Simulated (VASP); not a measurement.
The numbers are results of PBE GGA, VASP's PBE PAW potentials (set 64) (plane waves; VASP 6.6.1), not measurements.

A VASP calculation is set up with these files.

**INCAR**
```
! general
SYSTEM  = TaN
PREC    = Accurate
ENCUT   = 700   ! plane-wave cut-off (eV)
LREAL   = .FALSE.   ! projection in real space or not
LASPH   = .TRUE.

! electronic loop
EDIFF   = 1E-6   ! SCF stop (eV)
NELM    = 100   ! most electronic steps
ALGO    = Normal
LMAXMIX = 6   ! l cut-off of mixed one-centre charges

! smearing
ISMEAR  = 0
SIGMA   = 0.1

! functional
GGA     = PE   ! PBE

! ions
ISIF    = 2   ! forces and stress, cell fixed

! output
LWAVE   = .FALSE.
LCHARG  = .FALSE.
```

### POSCAR
```
TaN
1
    0.0000000000     2.2345440000     2.2345440000
    2.2345440000     0.0000000000     2.2345440000
    2.2345440000     2.2345440000     0.0000000000
Ta N
1 1
Direct
  0.5000000000   0.5000000000   0.5000000000
  0.0000000000   0.0000000000   0.0000000000
```

KPOINTS:
```
Automatic mesh
0
Gamma
9 9 9
0 0 0
```

POTCAR, in this order: Ta_pv N (PBE.64 set). Program: vasp_std.

Output of the run:

File OSZICAR:
```
       N       E                     dE             d eps       ncg     rms          rms(c)
DAV:   1     0.107540637409E+03    0.10754E+03   -0.11005E+04   840   0.176E+03
DAV:   2    -0.192476227600E+02   -0.12679E+03   -0.11981E+03   940   0.399E+02
DAV:   3    -0.247337875915E+02   -0.54862E+01   -0.50512E+01  1080   0.771E+01
DAV:   4    -0.248513974641E+02   -0.11761E+00   -0.11485E+00   992   0.942E+00
DAV:   5    -0.248531555077E+02   -0.17580E-02   -0.17573E-02  1120   0.973E-01    0.222E+01
DAV:   6    -0.219556616125E+02    0.28975E+01   -0.12885E+01  1068   0.350E+01    0.923E+00
DAV:   7    -0.218479236474E+02    0.10774E+00   -0.52822E-01   932   0.698E+00    0.635E+00
DAV:   8    -0.218202628013E+02    0.27661E-01   -0.18018E-01  1012   0.451E+00    0.125E+00
DAV:   9    -0.218138132429E+02    0.64496E-02   -0.31223E-02   988   0.157E+00    0.417E-01
DAV:  10    -0.218136915971E+02    0.12165E-03   -0.24048E-03   976   0.486E-01    0.168E-01
DAV:  11    -0.218135869573E+02    0.10464E-03   -0.26382E-04  1000   0.147E-01    0.177E-02
DAV:  12    -0.218135869416E+02    0.15727E-07   -0.14637E-05   948   0.350E-02    0.301E-03
DAV:  13    -0.218135866657E+02    0.27594E-06   -0.24874E-07   524   0.483E-03
   1 F= -.21813587E+02 E0= -.21810881E+02  d E =-.541136E-02
```

File OUTCAR:
```
------------------------ aborting loop because EDIFF is reached ----------------------------------------
  FORCE on cell =-STRESS in cart. coord.  units (eV):
  Direction    XX          YY          ZZ          XY          YZ          ZX
  --------------------------------------------------------------------------------------
  Total       -1.4230487     -1.4230487     -1.4230487     -0.0000000      0.0000000      0.0000000
  in kB     -102.1724027   -102.1724027   -102.1724027     -0.0000000      0.0000000      0.0000000
  external PRESSURE =    -102.1724027 kB  Pullay stress =       0.0000000 kB
  volume of cell :       22.31
      direct lattice vectors                 reciprocal lattice vectors
     0.000000000  2.234544000  2.234544000    -0.223759299  0.223759299  0.223759299
     2.234544000  0.000000000  2.234544000     0.223759299 -0.223759299  0.223759299
     2.234544000  2.234544000  0.000000000     0.223759299  0.223759299 -0.223759299
 POSITION                                       TOTAL-FORCE (eV/Angst)
 -----------------------------------------------------------------------------------
      2.23454      2.23454      2.23454         0.000000      0.000000      0.000000
      0.00000      0.00000      0.00000        -0.000000     -0.000000     -0.000000
 -----------------------------------------------------------------------------------
    total drift:                                0.000000      0.000000      0.000000
  FREE ENERGIE OF THE ION-ELECTRON SYSTEM (eV)
  ---------------------------------------------------
  free  energy   TOTEN  =       -21.8135866657 eV

  energy  without entropy=      -21.8081753010  energy(sigma->0) =      -21.81088098
```
(Selected blocks of OUTCAR.)

The structure comes from a computed database's TaN entry; how it stands against other phases isn't given here. This is the rocksalt form, with the database's cell scaled and not relaxed at this level: it is stretched past its PBE equilibrium volume, hence the large negative pressure. The run is one of a series of settings (ENCUT = 700 against the base run), some of them coarse on purpose.
